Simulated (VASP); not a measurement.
A 71-atom supercell of GaN (wurtzite) holds N vacancy in charge state +0. It is relaxed twice, with the total moment held at 1 and at 3 μB. Computed with PBE GGA, VASP's PBE PAW potentials (set 64) (plane waves; VASP 6.6.1). Numerical set-up: PREC = Normal, LREAL = Auto, ISYM = 0, EDIFF = 1E-5, 400 eV cut-off, 1×1×1 Γ-centred mesh, Gaussian smearing of 0.050 eV, potentials Ga N.

The supercell is sampled at Γ alone, which is coarse: total energies, pressure and levels can be off, energies of defects by several tenths of an eV.

### Question
Which spin state lies lower, and by how much?

### Answer
The state with 1 μB lies lower, by 2.52 eV.

The cell is a supercell with a defect, built from GaN (wurtzite).
